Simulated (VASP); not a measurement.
Method: PBE GGA, VASP's PBE PAW potentials (set 64) (plane waves; VASP).

VASP ran on this input.

### POSCAR
```
YP
1
    0.0000000000     2.8407050000     2.8407050000
    2.8407050000     0.0000000000     2.8407050000
    2.8407050000     2.8407050000     0.0000000000
Y P
1 1
Direct
  0.0000000000   0.0000000000   0.0000000000
  0.5000000000   0.5000000000   0.5000000000
```

### INCAR
```
ALGO=Normal
EDIFF=1E-6
ENCUT=400
GGA=PE
ISIF=2
ISMEAR=1
LASPH=.TRUE.
LCHARG=.FALSE.
LMAXMIX=4
LREAL=.FALSE.
LWAVE=.FALSE.
NELM=100
PREC=Accurate
SIGMA=0.1
SYSTEM=YP
```

**KPOINTS**
```
Automatic mesh
0
Gamma
5 5 5
0 0 0
```

POTCAR, in this order: Y_sv P (PBE.64 set). Program: vasp_std.

Gaps are read on the run's mesh, which can miss a band edge.

What does the run give for the energy per atom (σ→0), band gap (on the k-mesh)?

| Item | Result |
|---|---|
| energy per atom (σ→0) | -7.556 eV/atom |
| band gap (on the k-mesh) | none (metal, semimetal or under 0.01 eV) |

### OSZICAR
```
...
DAV:   7    -0.151196063072E+02    0.42418E-01   -0.75944E-01   364   0.522E+00    0.851E+00
DAV:   8    -0.151139504838E+02    0.56558E-02   -0.11286E-01   284   0.211E+00    0.481E-01
DAV:   9    -0.151121623164E+02    0.17882E-02   -0.12536E-02   272   0.650E-01    0.221E-01
DAV:  10    -0.151121527374E+02    0.95789E-05   -0.57740E-04   324   0.245E-01    0.197E-01
DAV:  11    -0.151121492146E+02    0.35229E-05   -0.16443E-04   280   0.856E-02    0.630E-02
DAV:  12    -0.151121472992E+02    0.19153E-05   -0.86502E-06   316   0.262E-02    0.212E-02
DAV:  13    -0.151121463320E+02    0.96721E-06   -0.85141E-06   264   0.187E-02
   1 F= -.15112146E+02 E0= -.15111988E+02  d E =-.474334E-03
```

The structure comes from a computed database's YP entry (Fm-3m); how it stands against other phases isn't given here. The cell was not relaxed at this level. The k-mesh is coarse (spacing up to 0.38 per Å, 2π included), so the numbers may not be converged in it. The run is one of a series of settings (KPOINTS 5×5×5 Γ-centred mesh against the base run), some of them coarse on purpose.
